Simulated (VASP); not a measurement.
## A VASP 6.6.1 single-point calculation on K₂Se

INCAR

```
ADDGRID = .TRUE.
NSW = 0
NELM = 120
LREAL = .FALSE.
LASPH = .TRUE.
ENCUT = 520
LWAVE = .FALSE.
IBRION = -1
PREC = Accurate
METAGGA = TPSS
LCHARG = .FALSE.
NBANDS = 13
EDIFF = 1E-7
ISIF = 2
SIGMA = 0.02
ISMEAR = -1
```

KPOINTS

```
KPOINTS created by Atomic Simulation Environment
0
Gamma
6 6 6
0 0 0
```

POSCAR

```
Se K
 1.0000000000000000
     0.0192024927000000    3.8404985352000001    3.8404985352000001
     3.8404985352000001    0.0192024927000000    3.8404985352000001
     3.8404985352000001    3.8404985352000001    0.0192024927000000
 Se  K
   1   2
Cartesian
 -0.0000000000000000 -0.0000000000000000 -0.0000000000000000
  1.9232155469665431  1.9232155469665431  1.9232155469665428
  5.7769840161334596  5.7769840161334596  5.7769840161334596
```

The recommended PBE PAW datasets give the neutral cell 24 valence electrons.

Command

```
mpirun -np 1 vasp_std
```

Q: How does this run end, and what does it give?

A: It converged. Results: gap between bands v and c on the k mesh 2.55 eV; least direct gap on the k mesh 2.69 eV; pressure 0.7 GPa. Band v is the last that the valence electrons fill when counted band by band, and c is the next.

OSZICAR

```
N       E                     dE             d eps       ncg     rms          rms(c)
DAV:   1     0.200544450509E+03    0.20054E+03   -0.10796E+04   832   0.162E+03
DAV:   2    -0.164609530831E+01   -0.20219E+03   -0.19983E+03  1412   0.566E+02
DAV:   3    -0.201120637522E+02   -0.18466E+02   -0.17819E+02  1049   0.126E+02
DAV:   4    -0.212072796558E+02   -0.10952E+01   -0.10949E+01  1597   0.292E+01
DAV:   5    -0.212288737970E+02   -0.21594E-01   -0.21594E-01  1106   0.339E+00    0.111E+02
DAV:   6    -0.296477004717E+02   -0.84188E+01   -0.21564E+02   832   0.284E+02    0.384E+01
DAV:   7    -0.299113295423E+02   -0.26363E+00   -0.17371E+00  1119   0.137E+01    0.265E+01
DAV:   8    -0.299129991940E+02   -0.16697E-02   -0.18970E-01  1387   0.434E+00    0.130E+01
DAV:   9    -0.299417169480E+02   -0.28718E-01   -0.66787E-02   948   0.255E+00    0.273E+00
DAV:  10    -0.299559636029E+02   -0.14247E-01   -0.24978E-02  1010   0.136E+00    0.821E-01
DAV:  11    -0.299596639219E+02   -0.37003E-02   -0.52549E-03   917   0.498E-01    0.818E-01
DAV:  12    -0.299622927741E+02   -0.26289E-02   -0.80301E-03   847   0.497E-01    0.217E-01
DAV:  13    -0.299626822208E+02   -0.38945E-03   -0.77878E-04   960   0.151E-01    0.146E-01
DAV:  14    -0.299629860207E+02   -0.30380E-03   -0.20725E-03   832   0.244E-01    0.185E-02
DAV:  15    -0.299629920906E+02   -0.60700E-05   -0.19165E-05  1328   0.267E-02    0.160E-02
DAV:  16    -0.299630126920E+02   -0.20601E-04   -0.10557E-04   847   0.646E-02    0.163E-02
DAV:  17    -0.299630151972E+02   -0.25052E-05   -0.38964E-06   979   0.121E-02    0.566E-04
DAV:  18    -0.299630162590E+02   -0.10618E-05   -0.61400E-06   828   0.156E-02    0.280E-04
DAV:  19    -0.299630164134E+02   -0.15437E-06   -0.16123E-07   786   0.269E-03    0.228E-04
DAV:  20    -0.299630164490E+02   -0.35662E-07   -0.35444E-07   596   0.404E-03
   1 F= -.29963016E+02 E0= -.29963016E+02  d E =-.526638E-12
```

Standard output (part)

```
POSCAR found type information on POSCAR SeK
 POSCAR found :  2 types and       3 ions
 LDA part: xc-table for (None), standard interpolation
 POSCAR, INCAR and KPOINTS ok, starting setup
 WAVECAR not read
 entering main loop
```

On sound settings PBE gives a gap of 2.16 eV on its mesh and a pressure of 0.6 GPa for the intended cell.

Timing: the VASP run behind this (3 atoms in its input) needed 3.5 min of wall time on one MPI rank of Intel Xeon Platinum 8488C. The host was shared, so the time is rough.
